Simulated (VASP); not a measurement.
Set up this calculation in VASP 6.6.1, as the native input.

| Quantity | Value |
| --- | --- |
| Task | single point |
| Functional | PBE |
| Potentials or basis | VASP PAW PBE potentials, release 64 (Cs_sv, Al, F) |
| Cutoff | 520 eV |
| k mesh | 3 × 3 × 3 |
| Occupations | fermi-dirac, width 0.05 eV |
| Spin | no spin polarisation |
| Dipole correction | no |
| Further INCAR settings | ALGO = Fast; EDIFF = 1e-06; NBANDS = 47 |

The structure of Cs3AlF6 lies in POSCAR:

```
Cs3AlF6
1.0
   -0.0430590000      4.5663020000      4.6449740000
    4.7192650000     -0.0241220000      4.6260370000
    4.6376510000      4.4657510000      0.0574920000
Cs Al F
3 1 6
Direct
    0.7397236879      0.7525241488      0.7555337573
    0.2604165465      0.2295412634      0.2409297780
    0.0030756745      0.9939447231      0.0088622218
    0.4994589303      0.5010826938      0.4985071501
    0.3090487337      0.6872020648      0.6955313535
    0.7019882050      0.2799888722      0.7239469346
    0.6938462989      0.2853373097      0.3182360961
    0.2890242175      0.7049576627      0.3045779145
    0.6824007240      0.6993986270      0.3028326261
    0.3010255764      0.2954081001      0.6910739409
```

The cell was built by a generator and needn't be a form met in nature.

One way to write it, as run:

INCAR

```
PREC = Accurate
ENCUT = 520
EDIFF = 1E-6
ISMEAR = -1
SIGMA = 0.05
LREAL = F
LASPH = T
NELM = 100
ALGO = Fast
ISIF = 2
LWAVE = F
LCHARG = F
GGA = PE
NBANDS = 47
```

KPOINTS

```
regular mesh
0
Gamma
  3 3 3
```

Potentials or basis: VASP PAW PBE potentials, release 64 (Cs_sv, Al, F).

Launch:

```bash
$ cat potpaw_PBE.64/Cs_sv/POTCAR potpaw_PBE.64/Al/POTCAR potpaw_PBE.64/F/POTCAR > POTCAR
$ mpirun -np 1 vasp_std > vasp.out
```

Results of the run:

The pressure is 2.6 GPa. The largest force is 1.488 eV/Å and the band gap on the k mesh is 6.60 eV, indirect (least direct gap 6.60 eV).

Caveat: spin-orbit coupling is left out, which moves the levels of the heavy elements; forces of over 1 eV/Å show positions far from the minimum, so gaps and moduli don't describe the material at rest.

Run time: 120 s on 1 thread of Intel(R) Xeon(R) Platinum 8488C (Sapphire Rapids) (shared host), peak memory 0.38 GiB.
